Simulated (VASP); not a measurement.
# LiF (R-3m) in VASP: single point with PBE

Aim: the single point of LiF with PBE.

Program: VASP 6.6.1. These are calculated values, not measurements. Logs are shortened: lines on timing, memory, paths and dates and some standing lists are left out, and cuts for length are marked.

### 1 The cell of the first run

It takes space group R-3m (No. 166, trigonal). The conventional cell has a = 2.835 Å, b = 2.835 Å, c = 7.083 Å, α = 90.00°, β = 90.00°, γ = 120.00°. Li (site symmetry -3m) has 6 F at 2.02 Å within 2.7 Å. Within 2.7 Å of F (site symmetry -3m) lie 6 Li at 2.02 Å.

### 2 Single point, PBE

Contents of INCAR:

```
  PREC = Accurate
  ENCUT = 520
  EDIFF = 1E-6
  ISMEAR = 0
  SIGMA = 0.01
  LREAL = False
  LASPH = True
  NELM = 60
  ALGO = Normal
  ISIF = 2
  LWAVE = False
  LCHARG = True
  GGA = PE
  LELF = True
  LVHAR = True
  NBANDS = 24
```

Contents of KPOINTS:

```
Automatic mesh
0
Gamma
  12 12 4
```

Contents of POSCAR:

```
LiF
1.0
    2.8350000000      0.0000000000      0.0000000000
   -1.4175000000      2.4551820197      0.0000000000
    0.0000000000      0.0000000000      7.0833449568
Li F
3 3
Direct
    0.0000000000      0.0000000000      0.0000000000
    0.6666666667      0.3333333333      0.3333333333
    0.3333333333      0.6666666667      0.6666666667
    0.3333333333      0.6666666667      0.1666666667
    0.0000000000      0.0000000000      0.5000000000
    0.6666666667      0.3333333333      0.8333333333
```

Potentials or basis: VASP PAW PBE potentials, release 64 (Li_sv, F).

The run is started by

```sh
$ cat potpaw_PBE.64/Li_sv/POTCAR potpaw_PBE.64/F/POTCAR > POTCAR
$ mpirun -np 1 vasp_std > vasp.out
```

OUTCAR:

```text
PREC = Accurate
   ENCUT = 520
   EDIFF = 1E-6
   ISMEAR = 0
   LREAL = False
   LASPH = True
   NELM = 60
   ISIF = 2
   GGA = PE

 ion  position               nearest neighbor table
   1  0.000  0.000  0.000-   4 2.02   6 2.02   4 2.02   6 2.02   6 2.02   4 2.02
   2  0.667  0.333  0.333-   4 2.02   4 2.02   4 2.02   5 2.02   5 2.02   5 2.02
   3  0.333  0.667  0.667-   6 2.02   6 2.02   6 2.02   5 2.02   5 2.02   5 2.02
   4  0.333  0.667  0.167-   2 2.02   2 2.02   2 2.02   1 2.02   1 2.02   1 2.02
   5  0.000  0.000  0.500-   2 2.02   3 2.02   3 2.02   2 2.02   2 2.02   3 2.02
   6  0.667  0.333  0.833-   3 2.02   3 2.02   3 2.02   1 2.02   1 2.02   1 2.02

  LATTYP: Found a hexagonal cell.
 ALAT       =     2.8350000000
 C/A-ratio  =     2.4985343763

  Lattice vectors:

 A1 = (   2.8350000000,   0.0000000000,   0.0000000000)
 A2 = (  -1.4175000000,   2.4551820197,   0.0000000000)
 A3 = (   0.0000000000,   0.0000000000,   7.0833449568)

Analysis of symmetry for initial positions (statically):
=====================================================================
 Subroutine PRICEL returns following result:

  LATTYP: Found a trigonal (rhomboedric) cell.
 ALAT       =     2.8729669289
 COS(alpha) =     0.5131279124

  Lattice vectors:

 A1 = (   0.0000000001,  -1.6367880132,   2.3611149854)
 A2 = (   1.4174999997,   0.8183940067,   2.3611149861)
 A3 = (  -1.4174999999,   0.8183940065,   2.3611149854)

   3 primitive cells build up your supercell.

 Routine SETGRP: Setting up the symmetry group for a
 hexagonal supercell.

 Subroutine GETGRP returns: Found 12 space group operations
 (whereof 12 operations were pure point group operations)
 out of a pool of 24 trial point group operations.

The static configuration has the point symmetry D_3d.

Analysis of symmetry for dynamics (positions and initial velocities):
=====================================================================
 Subroutine PRICEL returns following result:

  LATTYP: Found a trigonal (rhomboedric) cell.
 ALAT       =     2.8729669289
 COS(alpha) =     0.5131279124

  Lattice vectors:

 A1 = (   0.0000000001,  -1.6367880132,   2.3611149854)
 A2 = (   1.4174999997,   0.8183940067,   2.3611149861)
 A3 = (  -1.4174999999,   0.8183940065,   2.3611149854)

   3 primitive cells build up your supercell.

 Routine SETGRP: Setting up the symmetry group for a
 hexagonal supercell.

 Subroutine GETGRP returns: Found 12 space group operations
 (whereof 12 operations were pure point group operations)
 out of a pool of 24 trial point group operations.

The dynamic configuration has the point symmetry D_3d.

 Subroutine INISYM returns: Found 12 space group operations
 (whereof 12 operations are pure point group operations),
 and found     3 'primitive' translations

----------------------------------------------------------------------------------------

                                     Primitive cell

  volume of cell :      16.4344

  direct lattice vectors                    reciprocal lattice vectors
     0.000000000 -1.636788013  2.361114985     0.000000000 -0.407301777  0.141176239
     1.417500000  0.818394007  2.361114986     0.352733686  0.203650889  0.141176239
    -1.417500000  0.818394006  2.361114985    -0.352733686  0.203650889  0.141176239

  length of vectors
     2.872966929  2.872966929  2.872966929     0.431074783  0.431074783  0.431074783

  position of ions in fractional coordinates (direct lattice)
     0.000000000  0.000000000  0.000000000
     0.500000000  0.500000000  0.500000000

  ion indices of the primitive-cell ions
   primitive index   ion index
                 1           1
                 2           4

----------------------------------------------------------------------------------------

 KPOINTS: Automatic mesh

Automatic generation of k-mesh.
 Grid dimensions read from file:
 generate k-points for:   12   12    4

 Generating k-lattice:

  Cartesian coordinates                     Fractional coordinates (reciprocal lattice)
     0.029394474  0.016970907  0.000000000     0.083333333  0.000000000  0.000000000
     0.000000000  0.033941815  0.000000000     0.000000000  0.083333333  0.000000000
     0.000000000  0.000000000  0.035294060     0.000000000  0.000000000  0.250000000

  Length of vectors
     0.033941815  0.033941815  0.035294060

  Shift w.r.t. Gamma in fractional coordinates (k-lattice)
     0.000000000  0.000000000  0.000000000

 Subroutine IBZKPT returns following result:
 ===========================================

 Found     69 irreducible k-points:

 Following reciprocal coordinates:
            Coordinates               Weight
  0.000000  0.000000  0.000000      1.000000
  0.083333 -0.000000  0.000000      6.000000
  0.166667  0.000000  0.000000      6.000000
  0.250000  0.000000  0.000000      6.000000
  0.333333  0.000000  0.000000      6.000000
  0.416667  0.000000  0.000000      6.000000
[... 16 lines left out ...]
  0.166667  0.000000  0.250000      6.000000
  0.000000  0.166667  0.250000      6.000000
 [... further k-points ...]
   k-points           NKPTS =     69   k-points in BZ     NKDIM =     69   number of bands    NBANDS=     24
   number of dos      NEDOS =    301   number of ions     NIONS =      6
   total plane-waves  NPLWV =  31104
   dimension x,y,z NGX =    24 NGY =   24 NGZ =   54
   dimension x,y,z NGXF=    48 NGYF=   48 NGZF=  108
   ions per type =               3   3
   NGX,Y,Z   is equivalent  to a cutoff of  14.07, 14.07, 12.67 a.u.
   NGXF,Y,Z  is equivalent  to a cutoff of  28.15, 28.15, 25.35 a.u.
 SYSTEM =  unknown system
   PREC   = accura    normal or accurate (medium, high low for compatibility)
   ISTART =      0    job   : 0-new  1-cont  2-samecut
   ICHARG =      2    charge: 1-file 2-atom 10-const
   ISPIN  =      1    spin polarized calculation?
   LNONCOLLINEAR =      F non collinear calculations
   LSORBIT =      F    spin-orbit coupling
   LASPH  =      T    aspherical Exc in radial PAW
   ENCUT  =  520.0 eV  38.22 Ry    6.18 a.u.   5.27  5.27 13.17*2*pi/ulx,y,z
   NELM   =     60;   NELMIN=  2; NELMDL= -5     # of ELM steps
   EDIFF  = 0.1E-05   stopping-criterion for ELM
   LREAL  =      F    real-space projection
   EDIFFG = 0.1E-04   stopping-criterion for IOM
   NSW    =      0    number of steps for IOM
   IBRION =     -1    ionic relax: 0-MD 1-quasi-New 2-CG
   NFREE  =      0    steps in history (QN), initial steepest desc. (CG)
   ISIF   =      2    stress and relaxation
   ISYM   =      2    0-nonsym 1-usesym 2-fastsym
   POTIM  = 0.5000    time-step for ionic-motion
   TEBEG  =    0.0;   TEEND  =   0.0 temperature during run
   PSTRESS=    0.0 pullay stress
   NELECT =      30.0000    total number of electrons
   NUPDOWN=      -1.0000    fix difference up-down
   EMIN   =  10.00;   EMAX   =-10.00  energy-range for DOS
   EFERMI =   0.00;   METHOD = LEGACY
   ISMEAR =     0;   SIGMA  =   0.01  broadening in eV -4-tet -1-fermi 0-gaus
   EFERMI_NEDOS =   21; number of points for ismear=-14 and -15
   IALGO  =     38    algorithm
   IMIX   =      4    mixing-type and parameters
     AMIX     =   0.40;   BMIX     =  1.00
     AMIX_MAG =   1.60;   BMIX_MAG =  1.00
  volume/ion in A,a.u.               =       8.22        55.45
  Fermi-wavevector in a.u.,A,eV,Ry     =   1.387257  2.621535 26.184160  1.924481
  Thomas-Fermi vector in A             =   2.511495
   LORBIT       =      0    0 simple, 1 ext, 2 COOP (PROOUT), +10 PAW based schemes
   GGA     = PE    functional components
   LHFCALC =     F    Hartree Fock is set to
   AEXX    =    0.0000 exact exchange contribution
   IVDW    =     0    specifies the selected vdW correction
   LEPSILON=     F    determine dielectric tensor
   LRPA    =     F    only Hartree local field effects (RPA)
 non-spin polarized calculation
 Gauss-broadening in eV      SIGMA  =   0.01
  energy-cutoff  :      520.00
  volume of cell :       49.30
 maximum number of plane-waves:      1340
 NGX is ok and might be reduce to    24
   NGX = 11   NGY = 11   NGZ = 27

 number of electron      29.9999951 magnetization

 Free energy of the ion-electron system (eV)
  ---------------------------------------------------
  ext. energy  EPLUGINS =         0.00000000
  ---------------------------------------------------
  free energy    TOTEN  =       -28.91120194 eV

  energy without entropy =      -28.91120194  energy(sigma->0) =      -28.91120194

 E-fermi :  -0.8882     XC(G=0):  -9.9541

 val. band max:       -1.0161119112   @ k =   0.0000   0.0000   0.0000
 cond. band min:       7.9839545512   @ k =   0.0000   0.0000   0.0000
 fundamental gap:      9.0000664624
 Fermi energy:        -0.8882381010

 k-point     1 :       0.0000    0.0000    0.0000
  band No.  band energies     occupation
      1     -41.9888      2.00000
      2     -41.9482      2.00000
      3     -41.9482      2.00000
      4     -21.0108      2.00000
      5     -20.7179      2.00000
      6     -20.7179      2.00000
[... 16 lines left out ...]
     23      18.7802      0.00000
     24      18.7802      0.00000

 k-point     2 :       0.0833   -0.0000    0.0000
  band No.  band energies     occupation
      1     -41.9853      2.00000
      2     -41.9462      2.00000
      3     -41.9462      2.00000
      4     -20.9858      2.00000
      5     -20.6961      2.00000
      6     -20.6945      2.00000
[... 16 lines left out ...]
     23      18.7690      0.00000
     24      18.8075      0.00000

 k-point     3 :       0.1667    0.0000    0.0000
  band No.  band energies     occupation
      1     -41.9758      2.00000
      2     -41.9408      2.00000
      3     -41.9406      2.00000
      4     -20.9152      2.00000
      5     -20.6387      2.00000
      6     -20.6271      2.00000
[... 16 lines left out ...]
     23      18.6868      0.00000
     24      18.9392      0.00000
[... 514 lines left out ...]
 k-point    23 :       0.1667    0.0000    0.2500
  band No.  band energies     occupation
      1     -41.9728      2.00000
      2     -41.9522      2.00000
      3     -41.9322      2.00000
      4     -20.8944      2.00000
      5     -20.7232      2.00000
      6     -20.5634      2.00000
[... 16 lines left out ...]
     23      18.3255      0.00000
     24      18.8208      0.00000

 k-point    24 :       0.0000    0.1667    0.2500
  band No.  band energies     occupation
      1     -41.9725      2.00000
      2     -41.9526      2.00000
      3     -41.9320      2.00000
      4     -20.8878      2.00000
      5     -20.7368      2.00000
      6     -20.5562      2.00000
[... 16 lines left out ...]
     23      18.9056      0.00000
     24      19.3350      0.00000

 [... further k-points ...]
[... 5 lines left out ...]
  --------------------------------------------------------------------------------------
  -------------------------------------------------------------------------------------
  Total        0.6310777      0.6310777     -0.1477158      0.0000000      0.0000000      0.0000000
  in kB       20.5077603     20.5077603     -4.8002329      0.0000000      0.0000000      0.0000000
  external PRESSURE =      12.0717626 kB  Pullay stress =       0.0000000 kB

 VOLUME and BASIS-vectors are now :
 -----------------------------------------------------------------------------
  energy-cutoff  :      520.00
  volume of cell :       49.30
      direct lattice vectors                 reciprocal lattice vectors
     2.835000000  0.000000000  0.000000000     0.352733686  0.203650889  0.000000000
    -1.417500000  2.455182020  0.000000000     0.000000000  0.407301777  0.000000000
     0.000000000  0.000000000  7.083344957     0.000000000  0.000000000  0.141176239

 POSITION                                       TOTAL-FORCE (eV/Angst)
 -----------------------------------------------------------------------------------
      0.00000      0.00000      0.00000         0.000000      0.000000     -0.000000
      1.41750      0.81839      2.36111         0.000000      0.000000     -0.000000
     -0.00000      1.63679      4.72223         0.000000      0.000000      0.000000
     -0.00000      1.63679      1.18056        -0.000000     -0.000000      0.000000
      0.00000      0.00000      3.54167         0.000000      0.000000     -0.000000
      1.41750      0.81839      5.90279        -0.000000      0.000000     -0.000000
 -----------------------------------------------------------------------------------
    total drift:                                0.000000      0.000000      0.000000

  FREE ENERGIE OF THE ION-ELECTRON SYSTEM (eV)
  ---------------------------------------------------
  free  energy   TOTEN  =       -28.9112019374 eV

  energy  without entropy=      -28.9112019374  energy(sigma->0) =      -28.91120194
```

Wall time 76 s (1 thread of AMD EPYC 7R43 (Zen 3), shared host); peak memory 0.17 GiB.

What came out:

* Free energy: -28.9112 eV
* Band gap on the k mesh: 9.00 eV

Levels at points of the mesh, in eV from the valence-band top:
```csv
k point,band 11,band 12,band 13,band 14,band 15,band 16,band 17,band 18,band 19,band 20
"(0.00, 0.00, 0.00)",-0.16,-0.16,-0.11,0.00,0.00,9.00,10.64,10.64,16.78,16.78
"(0.50, 0.00, 0.00)",-0.97,-0.87,-0.87,-0.44,-0.44,11.76,11.76,14.71,16.13,16.13
"(0.00, 0.00, 0.50)",-0.21,-0.05,-0.05,-0.05,-0.05,9.71,9.71,10.78,16.41,19.06
"(0.50, 0.00, 0.50)",-1.25,-0.80,-0.80,-0.31,-0.25,10.68,13.86,13.86,15.86,15.86
```

Caveat: the cutoff is under 1.25 times the usual one of these potentials, so pressure, stress and relaxed cells hold a basis-set (Pulay) error.
